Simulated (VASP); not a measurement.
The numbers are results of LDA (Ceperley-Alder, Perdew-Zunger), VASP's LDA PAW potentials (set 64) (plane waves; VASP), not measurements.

Input for VASP

POSCAR:
```
NbC
1
    0.0000000000     2.1926813171     2.1926813171
    2.1926813171     0.0000000000     2.1926813171
    2.1926813171     2.1926813171     0.0000000000
Nb C
1 1
Direct
  0.0000000000   0.0000000000   0.0000000000
  0.5000000000   0.5000000000   0.5000000000
```

File KPOINTS:
```
Automatic mesh
0
G
14 14 14
```

INCAR:
```
SIGMA  =  0.1   ! width (eV)
SYSTEM  =  NbC
LWAVE  =  F
IBRION  =  2   ! conjugate gradients
NELM  =  100   ! most electronic steps
PSTRESS  =  200   ! kbar
ISMEAR  =  1   ! Methfessel-Paxton
EDIFF  =  1E-6   ! SCF stop (eV)
EDIFFG  =  -0.02   ! ionic stop
PREC  =  Accurate
LASPH  =  T   ! aspherical one-centre terms
LMAXMIX  =  4
LCHARG  =  F
NSW  =  40
ALGO  =  Normal   ! blocked Davidson
LREAL  =  F   ! projection in real space or not
ISIF  =  3   ! ions, shape and volume
ENCUT  =  620
```

POTCAR, in this order: Nb_sv C (LDA.64 set). Program: vasp_std.

Output of the run:

File OUTCAR:
```
 ion  position               nearest neighbor table
   1  0.000  0.000  0.000-   2 2.19   2 2.19   2 2.19   2 2.19   2 2.19   2 2.19
   2  0.500  0.500  0.500-   1 2.19   1 2.19   1 2.19   1 2.19   1 2.19   1 2.19
  LATTYP: Found a face centered cubic cell.
 ALAT       =     4.3853626342
 Subroutine PRICEL returns:
 Original cell was already a primitive cell.
 Subroutine GETGRP returns: Found 48 space group operations
The static configuration has the point symmetry O_h .
The dynamic configuration has the point symmetry O_h .
 Subroutine INISYM returns: Found 48 space group operations
 Subroutine IBZKPT returns following result:
 Found    104 irreducible k-points:

 Following reciprocal coordinates:
            Coordinates               Weight
  0.000000  0.000000  0.000000      1.000000
  0.071429  0.000000  0.000000      8.000000
  0.142857  0.000000  0.000000      8.000000
  0.214286  0.000000  0.000000      8.000000
  0.285714  0.000000  0.000000      8.000000
  0.357143  0.000000  0.000000      8.000000
  0.428571  0.000000  0.000000      8.000000
  0.500000  0.000000  0.000000      4.000000
  0.071429  0.071429  0.000000      6.000000
  0.142857  0.071429  0.000000     24.000000
  0.214286  0.071429  0.000000     24.000000
  0.285714  0.071429  0.000000     24.000000
  0.357143  0.071429  0.000000     24.000000
  0.428571  0.071429  0.000000     24.000000
  0.500000  0.071429  0.000000     24.000000
 -0.428571  0.071429  0.000000     24.000000
 -0.357143  0.071429  0.000000     24.000000
 -0.285714  0.071429  0.000000     24.000000
 -0.214286  0.071429  0.000000     24.000000
 -0.142857  0.071429  0.000000     24.000000
 -0.071429  0.071429  0.000000     12.000000
  0.142857  0.142857  0.000000      6.000000
  0.214286  0.142857  0.000000     24.000000
  0.285714  0.142857  0.000000     24.000000
...
```

### OSZICAR
```
       N       E                     dE             d eps       ncg     rms          rms(c)
DAV:   1     0.182580858480E+03    0.18258E+03   -0.10208E+04  2496   0.165E+03
DAV:   2    -0.136760224185E+02   -0.19626E+03   -0.18740E+03  2912   0.573E+02
DAV:   3    -0.256173428968E+02   -0.11941E+02   -0.11473E+02  3736   0.117E+02
DAV:   4    -0.263368053518E+02   -0.71946E+00   -0.71394E+00  3696   0.267E+01
DAV:   5    -0.263763718120E+02   -0.39566E-01   -0.39521E-01  3984   0.543E+00    0.139E+01
DAV:   6    -0.227573776275E+02    0.36190E+01   -0.18491E+01  4088   0.406E+01    0.408E+00
DAV:   7    -0.226388342465E+02    0.11854E+00   -0.66992E-01  3784   0.959E+00    0.265E+00
DAV:   8    -0.226294559250E+02    0.93783E-02   -0.11333E-01  3044   0.330E+00    0.674E-01
DAV:   9    -0.226267268633E+02    0.27291E-02   -0.25661E-02  3520   0.117E+00    0.320E-01
DAV:  10    -0.226269328336E+02   -0.20597E-03   -0.15090E-03  3888   0.483E-01    0.150E-01
DAV:  11    -0.226267710859E+02    0.16175E-03   -0.74173E-04  3188   0.215E-01    0.299E-02
DAV:  12    -0.226267743585E+02   -0.32726E-05   -0.37826E-05  3876   0.686E-02    0.222E-02
DAV:  13    -0.226267734847E+02    0.87389E-06   -0.15154E-05  3968   0.592E-02    0.125E-02
DAV:  14    -0.226267732702E+02    0.21444E-06   -0.54386E-07  1684   0.126E-02
   1 F= -.19994833E+02 E0= -.19994525E+02  d E =-.199948E+02
       N       E                     dE             d eps       ncg     rms          rms(c)
DAV:   1    -0.234008000270E+02   -0.77403E+00   -0.41511E+01  2560   0.116E+02    0.107E+01
DAV:   2    -0.223993836646E+02    0.10014E+01   -0.29268E+00  3164   0.294E+01    0.327E+00
DAV:   3    -0.222133008718E+02    0.18608E+00   -0.10538E+00  4176   0.118E+01    0.165E+00
DAV:   4    -0.222355602310E+02   -0.22259E-01   -0.51931E-02  3288   0.224E+00    0.830E-01
DAV:   5    -0.222451851426E+02   -0.96249E-02   -0.33062E-02  4432   0.169E+00    0.762E-01
DAV:   6    -0.222557261890E+02   -0.10541E-01   -0.22664E-02  4696   0.151E+00    0.206E-01
DAV:   7    -0.222551911875E+02    0.53500E-03   -0.32057E-03  4060   0.640E-01    0.846E-02
DAV:   8    -0.222551276292E+02    0.63558E-04   -0.21056E-04  3912   0.188E-01    0.236E-02
DAV:   9    -0.222551245843E+02    0.30449E-05   -0.21608E-05  4392   0.399E-02    0.988E-03
DAV:  10    -0.222551231434E+02    0.14408E-05   -0.55174E-06  3628   0.274E-02    0.135E-03
DAV:  11    -0.222551231547E+02   -0.11326E-07   -0.10616E-07  1484   0.425E-03
   2 F= -.19867859E+02 E0= -.19867578E+02  d E =0.126974E+00
       N       E                     dE             d eps       ncg     rms          rms(c)
DAV:   1    -0.231449047974E+02   -0.88978E+00   -0.22122E+01  2608   0.856E+01    0.673E+00
DAV:   2    -0.226829577819E+02    0.46195E+00   -0.21086E+00  3352   0.239E+01    0.255E+00
DAV:   3    -0.225620081282E+02    0.12095E+00   -0.35982E-01  4228   0.712E+00    0.639E-01
DAV:   4    -0.225680371108E+02   -0.60290E-02   -0.66971E-02  4348   0.225E+00    0.627E-01
DAV:   5    -0.225743214407E+02   -0.62843E-02   -0.41713E-03  3784   0.612E-01    0.352E-01
DAV:   6    -0.225793083128E+02   -0.49869E-02   -0.15482E-02  4720   0.107E+00    0.793E-02
DAV:   7    -0.225792389483E+02    0.69364E-04   -0.25824E-04  3144   0.190E-01    0.735E-03
DAV:   8    -0.225792414065E+02   -0.24582E-05   -0.59424E-05  4648   0.532E-02    0.169E-02
DAV:   9    -0.225792422583E+02   -0.85178E-06   -0.42598E-06  2764   0.291E-02
   3 F= -.20011917E+02 E0= -.20011608E+02  d E =-.170836E-01
```

File OUTCAR:
```
------------------------ aborting loop because EDIFF is reached ----------------------------------------
  FORCE on cell =-STRESS in cart. coord.  units (eV):
  Direction    XX          YY          ZZ          XY          YZ          ZX
  --------------------------------------------------------------------------------------
  Total        2.5281596      2.5281596      2.5281596      0.0000000      0.0000000      0.0000000
  in kB      196.9489114    196.9489114    196.9489114      0.0000000      0.0000000      0.0000000
  external PRESSURE =      -3.0510886 kB  Pullay stress =     200.0000000 kB
  volume of cell :       20.57
      direct lattice vectors                 reciprocal lattice vectors
     0.000000000  2.174588869  2.174588869    -0.229928520  0.229928520  0.229928520
     2.174588869 -0.000000000  2.174588869     0.229928520 -0.229928520  0.229928520
     2.174588869  2.174588869  0.000000000     0.229928520  0.229928520 -0.229928520
  FREE ENERGIE OF THE ION-ELECTRON SYSTEM (eV)
  ---------------------------------------------------
  free  energy   TOTEN  =       -22.5792422583 eV

  energy  without entropy=      -22.5783150060  energy(sigma->0) =      -22.57893317
  enthalpy is  TOTEN    =       -20.0119170161 eV   P V=        2.5673252423

 reached required accuracy - stopping structural energy minimisation
```
(Selected blocks of OUTCAR.)

CONTCAR:
```
NbC
   1.00000000000000
     0.0000000000000000    2.1745888687624380    2.1745888687624380
     2.1745888687624380   -0.0000000000000000    2.1745888687624380
     2.1745888687624380    2.1745888687624380    0.0000000000000000
  Nb              C
     1     1
Direct
     0.0000000000000000    0.0000000000000000    0.0000000000000000
     0.5000000000000000    0.5000000000000000    0.5000000000000000
```

Energy and stress use the plane-wave basis of the starting cell.

The compound is NbC in the rock salt structure. This run relaxes it under an external pressure of 20 GPa. Symmetry was kept, so distortions that lower it aren't found. The electron count is odd and the run is not spin-polarised, which forces a metal.
